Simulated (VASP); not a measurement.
# TlGaSe2 (P4/mmm) in VASP: notebook

Aim: see how the results for TlGaSe2 move with the level of theory and the settings. Levels: PBEsol, r2SCAN. Tasks: single point.

All numbers are computed with VASP 6.6.1; they aren't measurements. Logs are shortened: lines on timing, memory, paths and dates and some standing lists are left out, and cuts for length are marked.

### Step 1. The cell of the first run

It takes space group P4/mmm (No. 123, tetragonal). The conventional cell has a = 4.167 Å, b = 4.167 Å, c = 5.592 Å, α = 90.00°, β = 90.00°, γ = 90.00°. Within 3.7 Å of Tl (site symmetry 4/mmm) lie 6 Se at 2.80 to 2.95 Å. Within 3.7 Å of Se (site symmetry 4/mmm) lie 2 Tl at 2.80 Å and 4 Ga at 2.95 Å. Se (site symmetry 4/mmm) has 2 Ga at 2.80 Å and 4 Tl at 2.95 Å within 3.7 Å. Within 3.7 Å of Ga (site symmetry 4/mmm) lie 6 Se at 2.80 to 2.95 Å.

### Step 2. Single point, PBEsol

Input file INCAR:

```
  PREC = Accurate
  ENCUT = 520
  EDIFF = 1E-6
  ISMEAR = -1
  SIGMA = 0.02
  LREAL = False
  LASPH = True
  NELM = 60
  ALGO = Normal
  ISIF = 2
  LWAVE = False
  LCHARG = False
  GGA = PS
  NBANDS = 27
```

Input file KPOINTS:

```
regular mesh
0
Gamma
  4 4 4
```

Input file POSCAR:

```
TlGaSe2
1.0
    4.1665597905      0.0000000000      0.0000000000
    0.0000000000      4.1665597905      0.0000000000
    0.0000000000      0.0000000000      5.5918656613
Tl Se Ga
1 2 1
Direct
    0.0000000000      0.0000000000      0.0000000000
    0.0000000000      0.0000000000      0.5000000000
    0.5000000000      0.5000000000      0.0000000000
    0.5000000000      0.5000000000      0.5000000000
```

Potentials or basis: VASP PAW PBE potentials, release 64 (Tl_d, Se, Ga_d).

Started as:

```bash
cat potpaw_PBE.64/Tl_d/POTCAR potpaw_PBE.64/Se/POTCAR potpaw_PBE.64/Ga_d/POTCAR > POTCAR
mpirun -np 1 vasp_std > vasp.out
```

OUTCAR:

```text
PREC = Accurate
   ENCUT = 520
   EDIFF = 1E-6
   ISMEAR = -1
   LREAL = False
   LASPH = True
   NELM = 60
   ISIF = 2
   GGA = PS

 ion  position               nearest neighbor table
   1  0.000  0.000  0.000-   2 2.80   2 2.80   3 2.95   3 2.95   3 2.95   3 2.95
   2  0.000  0.000  0.500-   1 2.80   1 2.80
   3  0.500  0.500  0.000-   4 2.80   4 2.80   1 2.95   1 2.95   1 2.95   1 2.95
   4  0.500  0.500  0.500-   3 2.80   3 2.80

  LATTYP: Found a simple tetragonal cell.
 ALAT       =     4.1665597905
 C/A-ratio  =     1.3420821835

  Lattice vectors:

 A1 = (   4.1665597905,   0.0000000000,   0.0000000000)
 A2 = (   0.0000000000,   4.1665597905,   0.0000000000)
 A3 = (   0.0000000000,   0.0000000000,   5.5918656613)

Analysis of symmetry for initial positions (statically):
=====================================================================
 Subroutine PRICEL returns:
 Original cell was already a primitive cell.

 Routine SETGRP: Setting up the symmetry group for a
 simple tetragonal supercell.

 Subroutine GETGRP returns: Found 16 space group operations
 (whereof 16 operations were pure point group operations)
 out of a pool of 16 trial point group operations.

The static configuration has the point symmetry D_4h.

Analysis of symmetry for dynamics (positions and initial velocities):
=====================================================================
 Subroutine PRICEL returns:
 Original cell was already a primitive cell.

 Routine SETGRP: Setting up the symmetry group for a
 simple tetragonal supercell.

 Subroutine GETGRP returns: Found 16 space group operations
 (whereof 16 operations were pure point group operations)
 out of a pool of 16 trial point group operations.

The dynamic configuration has the point symmetry D_4h.

 Subroutine INISYM returns: Found 16 space group operations
 (whereof 16 operations are pure point group operations),
 and found     1 'primitive' translations

----------------------------------------------------------------------------------------

                                     Primitive cell

  volume of cell :      97.0760

  direct lattice vectors                    reciprocal lattice vectors
     4.166559791  0.000000000  0.000000000     0.240006156  0.000000000  0.000000000
[... 78 lines left out ...]
   LNONCOLLINEAR =      F non collinear calculations
   LSORBIT =      F    spin-orbit coupling
   LASPH  =      T    aspherical Exc in radial PAW
   ENCUT  =  520.0 eV  38.22 Ry    6.18 a.u.   7.75  7.75 10.40*2*pi/ulx,y,z
   NELM   =     60;   NELMIN=  2; NELMDL= -5     # of ELM steps
   EDIFF  = 0.1E-05   stopping-criterion for ELM
   LREAL  =      F    real-space projection
   EDIFFG = 0.1E-04   stopping-criterion for IOM
   NSW    =      0    number of steps for IOM
   IBRION =     -1    ionic relax: 0-MD 1-quasi-New 2-CG
   NFREE  =      0    steps in history (QN), initial steepest desc. (CG)
   ISIF   =      2    stress and relaxation
   ISYM   =      2    0-nonsym 1-usesym 2-fastsym
   POTIM  = 0.5000    time-step for ionic-motion
   TEBEG  =    0.0;   TEEND  =   0.0 temperature during run
   PSTRESS=    0.0 pullay stress
   NELECT =      38.0000    total number of electrons
   NUPDOWN=      -1.0000    fix difference up-down
   EMIN   =  10.00;   EMAX   =-10.00  energy-range for DOS
   EFERMI =   0.00;   METHOD = LEGACY
   ISMEAR =    -1;   SIGMA  =   0.02  broadening in eV -4-tet -1-fermi 0-gaus
   EFERMI_NEDOS =   21; number of points for ismear=-14 and -15
   IALGO  =     38    algorithm
   IMIX   =      4    mixing-type and parameters
     AMIX     =   0.40;   BMIX     =  1.00
     AMIX_MAG =   1.60;   BMIX_MAG =  1.00
  volume/ion in A,a.u.               =      24.27       163.78
  Fermi-wavevector in a.u.,A,eV,Ry     =   1.197564  2.263068 19.512923  1.434159
  Thomas-Fermi vector in A             =   2.333476
   LORBIT       =      0    0 simple, 1 ext, 2 COOP (PROOUT), +10 PAW based schemes
   GGA     = PS    functional components
   LHFCALC =     F    Hartree Fock is set to
   AEXX    =    0.0000 exact exchange contribution
   IVDW    =     0    specifies the selected vdW correction
   LEPSILON=     F    determine dielectric tensor
   LRPA    =     F    only Hartree local field effects (RPA)
 non-spin polarized calculation
  energy-cutoff  :      520.00
  volume of cell :       97.08
 maximum number of plane-waves:      2636
 NGX is ok and might be reduce to    32
   NGX = 15   NGY = 15   NGZ = 21

 number of electron      37.9999994 magnetization

 Free energy of the ion-electron system (eV)
  ---------------------------------------------------
  ext. energy  EPLUGINS =         0.00000000
  ---------------------------------------------------
  free energy    TOTEN  =       -14.72683682 eV

  energy without entropy =      -14.72348812  energy(sigma->0) =      -14.72516247

 E-fermi :   4.6618     XC(G=0): -10.0729

 val. band max:        4.6366019836   @ k =   0.2500   0.2500   0.0000
 cond. band min:       4.7131841878   @ k =   0.2500   0.0000   0.0000
 fundamental gap:      0.0765822042
 Fermi energy:         4.6617830951

 k-point     1 :       0.0000    0.0000    0.0000
  band No.  band energies     occupation
      1     -10.1813      2.00000
      2     -10.0811      2.00000
      3     -10.0782      2.00000
      4     -10.0599      2.00000
      5     -10.0599      2.00000
      6      -9.3539      2.00000
[... 529 lines left out ...]
     26      10.5288      0.00000
     27      13.9126      0.00000

------------------------ aborting loop because EDIFF is reached ----------------------------------------

  FORCE on cell =-STRESS in cart. coord.  units (eV):
  Direction    XX          YY          ZZ          XY          YZ          ZX
  --------------------------------------------------------------------------------------
  -------------------------------------------------------------------------------------
  Total       -1.2750305     -1.2750305     -0.4423783      0.0000000      0.0000000      0.0000000
  in kB      -21.0435595    -21.0435595     -7.3011689      0.0000000      0.0000000      0.0000000
  external PRESSURE =     -16.4627626 kB  Pullay stress =       0.0000000 kB

 VOLUME and BASIS-vectors are now :
 -----------------------------------------------------------------------------
  energy-cutoff  :      520.00
  volume of cell :       97.08
      direct lattice vectors                 reciprocal lattice vectors
     4.166559791  0.000000000  0.000000000     0.240006156  0.000000000  0.000000000
     0.000000000  4.166559791  0.000000000     0.000000000  0.240006156  0.000000000
     0.000000000  0.000000000  5.591865661     0.000000000  0.000000000  0.178831192

 POSITION                                       TOTAL-FORCE (eV/Angst)
 -----------------------------------------------------------------------------------
      0.00000      0.00000      0.00000         0.000000      0.000000      0.000000
      0.00000      0.00000      2.79593         0.000000      0.000000      0.000000
      2.08328      2.08328      0.00000         0.000000      0.000000      0.000000
      2.08328      2.08328      2.79593         0.000000      0.000000      0.000000
 -----------------------------------------------------------------------------------
    total drift:                                0.000000      0.000000     -0.000000

  FREE ENERGIE OF THE ION-ELECTRON SYSTEM (eV)
  ---------------------------------------------------
  free  energy   TOTEN  =       -14.7268368242 eV

  energy  without entropy=      -14.7234881158  energy(sigma->0) =      -14.72516247
```

OSZICAR:

```text
N       E                     dE             d eps       ncg     rms          rms(c)
DAV:   1     0.281295214556E+03    0.28130E+03   -0.17880E+04   992   0.167E+03
DAV:   2     0.134599682898E+02   -0.26784E+03   -0.25698E+03  1082   0.425E+02
DAV:   3    -0.141355699899E+02   -0.27596E+02   -0.27216E+02  1132   0.109E+02
DAV:   4    -0.150082187356E+02   -0.87265E+00   -0.86486E+00  1137   0.195E+01
DAV:   5    -0.150241895140E+02   -0.15971E-01   -0.15950E-01  1217   0.270E+00    0.685E+00
DAV:   6    -0.147411249380E+02    0.28306E+00   -0.51898E-01  1290   0.102E+01    0.478E+00
DAV:   7    -0.147293544938E+02    0.11770E-01   -0.19615E-01  1198   0.240E+00    0.166E+00
DAV:   8    -0.147267530923E+02    0.26014E-02   -0.30434E-02  1139   0.122E+00    0.185E-01
DAV:   9    -0.147267872015E+02   -0.34109E-04   -0.24251E-03  1131   0.256E-01    0.103E-01
DAV:  10    -0.147268334723E+02   -0.46271E-04   -0.44619E-04  1237   0.170E-01    0.501E-02
DAV:  11    -0.147268356513E+02   -0.21790E-05   -0.10081E-04  1159   0.670E-02    0.977E-03
DAV:  12    -0.147268368656E+02   -0.12143E-05   -0.92623E-06  1102   0.202E-02    0.289E-03
DAV:  13    -0.147268368242E+02    0.41383E-07   -0.59419E-07   609   0.439E-03
   1 F= -.14726837E+02 E0= -.14725162E+02  d E =-.334871E-02
```

stdout:

```text
POSCAR found type information on POSCAR TlSeGa
 POSCAR found :  3 types and       4 ions
 scaLAPACK will be used
 -----------------------------------------------------------------------------
|                                                                             |
|                                                                             |
|     You enforced a specific xc type in the INCAR file but a different       |
|     I HOPE YOU KNOW WHAT YOU ARE DOING!                                     |
|                                                                             |
 -----------------------------------------------------------------------------

 LDA part: xc-table for (Slater+PW92), standard interpolation
 POSCAR, INCAR and KPOINTS ok, starting setup
 FFT: planning ... GRIDC
 FFT: planning ... GRID_SOFT
 FFT: planning ... GRID
 WAVECAR not read
 entering main loop
```

It took 51 s on 1 thread of Intel Xeon Platinum 8259CL at 2.50GHz (Skylake/Cascade Lake), shared host; peak memory 0.22 GiB.

Results:

```yaml
Free_energy: -14.7268 eV
Pressure: -1.6 GPa
Band_gap_on_the_k_mesh: zero (bands 19 and 20 overlap by 4.05 eV)
```

Caveat: the k points lie up to 0.38 Å⁻¹ apart, too coarse for converged energies and pressures of a metal; the PAW data sets were made with another functional, which shifts forces and pressure a little; spin-orbit coupling is left out, which moves the levels of the heavy elements.

### Step 3. Single point, r2SCAN

POSCAR is that of step 2.

Input file INCAR.step1:

```
SYSTEM = TlGaSe2
PREC = Accurate
ENCUT = 520
ISMEAR = -1
SIGMA = 0.02
LREAL = .False.
LASPH = .True.
NELM = 100
NBANDS = 27
GGA = PE
ALGO = Normal
EDIFF = 1E-4
LWAVE = .True.
LCHARG = .False.
```

Input file INCAR.step2:

```
SYSTEM = TlGaSe2
PREC = Accurate
ENCUT = 520
EDIFF = 1E-6
ISMEAR = -1
SIGMA = 0.02
LREAL = .False.
LASPH = .True.
NELM = 100
ALGO = Normal
ISIF = 2
LWAVE = .False.
LCHARG = .True.
METAGGA = R2SCAN
LMIXTAU = .True.
LELF = .True.
LVHAR = .True.
NBANDS = 27
ISTART = 1
```

Input file KPOINTS:

```
regular mesh
0
Gamma
  4 4 4
  0 0 0
```

Potentials or basis: VASP PAW PBE potentials, release 64 (Tl_d, Se, Ga_d).

Started as:

```bash
cat potpaw_PBE.64/Tl_d/POTCAR potpaw_PBE.64/Se/POTCAR potpaw_PBE.64/Ga_d/POTCAR > POTCAR
cp INCAR.step1 INCAR
mpirun -np 1 vasp_std > vasp.out
cp INCAR.step2 INCAR
mpirun -np 1 vasp_std > vasp.out
```

Run time: 2.4 min. Hardware: 1 thread of Intel Xeon Platinum 8259CL at 2.50GHz (Skylake/Cascade Lake), shared host; peak memory 0.23 GiB.

Results (log left out):

- Free energy: -94.4337 eV
- Pressure: -0.1 GPa
- Band gap on the k mesh: zero (bands 19 and 20 overlap by 4.62 eV)

Stress tensor (GPa, compression positive):
```
-0.39  0.00  0.00
 0.00 -0.39  0.00
 0.00  0.00  0.58
```

Levels at points of the mesh, in eV from the Fermi level:
| k point | band 17 | band 18 | band 19 | band 20 | band 21 | band 22 |
| --- | --- | --- | --- | --- | --- | --- |
| (0.00, 0.00, 0.00) | -3.26 | -2.27 | -1.76 | -1.76 | 4.28 | 6.28 |
| (0.50, 0.00, 0.00) | -1.94 | -1.63 | 0.27 | 0.48 | 2.91 | 3.24 |
| (0.50, 0.50, 0.00) | -3.72 | -3.70 | -3.08 | -3.08 | 4.53 | 4.53 |
| (0.00, 0.00, 0.50) | -2.55 | -2.55 | -0.23 | 0.12 | 3.92 | 4.74 |
| (0.50, 0.00, 0.50) | -1.49 | -1.16 | 1.54 | 1.72 | 2.09 | 2.38 |
| (0.50, 0.50, 0.50) | -4.25 | -4.25 | 0.35 | 0.92 | 3.37 | 4.47 |

Caveat: the k points lie up to 0.38 Å⁻¹ apart, too coarse for converged energies and pressures of a metal; the PAW data sets were made with another functional, which shifts forces and pressure a little; spin-orbit coupling is left out, which moves the levels of the heavy elements.

### Step 4. Single point, r2SCAN

POSCAR is that of step 3.

Input file INCAR.step1:

```
  ALGO = Normal
  EDIFF = 1E-4
  ENCUT = 520
  GGA = PE
  ISMEAR = 1
  LASPH = T
  LCHARG = F
  LREAL = F
  LWAVE = T
  NBANDS = 27
  NELM = 60
  PREC = Accurate
  SIGMA = 0.05
```

Input file INCAR.step2:

```
  ALGO = Normal
  EDIFF = 1E-6
  ENCUT = 520
  ISIF = 2
  ISMEAR = 1
  ISTART = 1
  LASPH = T
  LCHARG = T
  LELF = T
  LMIXTAU = T
  LREAL = F
  LVHAR = T
  LWAVE = F
  METAGGA = R2SCAN
  NBANDS = 27
  NELM = 60
  PREC = Accurate
  SIGMA = 0.05
```

Input file KPOINTS:

```
k-points
0
Gamma
  4 4 4
```

Started as:

```bash
cat potpaw_PBE.64/Tl_d/POTCAR potpaw_PBE.64/Se/POTCAR potpaw_PBE.64/Ga_d/POTCAR > POTCAR
cp INCAR.step1 INCAR
mpirun -np 1 vasp_std > vasp.out
cp INCAR.step2 INCAR
mpirun -np 1 vasp_std > vasp.out
```

Wall time 2.5 min (1 thread of Intel Xeon Platinum 8259CL at 2.50GHz (Skylake/Cascade Lake), shared host); peak memory 0.23 GiB.

Results (log left out):

```
Free energy            : -94.4322 eV
Pressure               : -0.1 GPa
Band gap on the k mesh : zero (bands 19 and 20 overlap by 4.62 eV)
```

Stress tensor (GPa, compression positive):
```
-0.38  0.00  0.00
 0.00 -0.38  0.00
 0.00  0.00  0.53
```

Levels at points of the mesh, in eV from the Fermi level:
```csv
k point,band 16,band 17,band 18,band 19,band 20,band 21,band 22,band 23
"(0.00, 0.00, 0.00)",-3.51,-3.24,-2.25,-1.75,-1.75,4.29,6.30,6.30
"(0.50, 0.00, 0.00)",-3.88,-1.93,-1.62,0.29,0.50,2.93,3.26,3.37
"(0.50, 0.50, 0.00)",-4.22,-3.70,-3.68,-3.06,-3.06,4.55,4.55,7.20
"(0.00, 0.00, 0.50)",-2.80,-2.54,-2.54,-0.22,0.14,3.93,4.76,5.04
"(0.50, 0.00, 0.50)",-1.69,-1.47,-1.15,1.55,1.73,2.10,2.40,2.63
"(0.50, 0.50, 0.50)",-4.52,-4.23,-4.23,0.37,0.94,3.39,4.49,6.29
```

Caveat: the k points lie up to 0.38 Å⁻¹ apart, too coarse for converged energies and pressures of a metal; the PAW data sets were made with another functional, which shifts forces and pressure a little; spin-orbit coupling is left out, which moves the levels of the heavy elements.

[end of part 1 of 2]
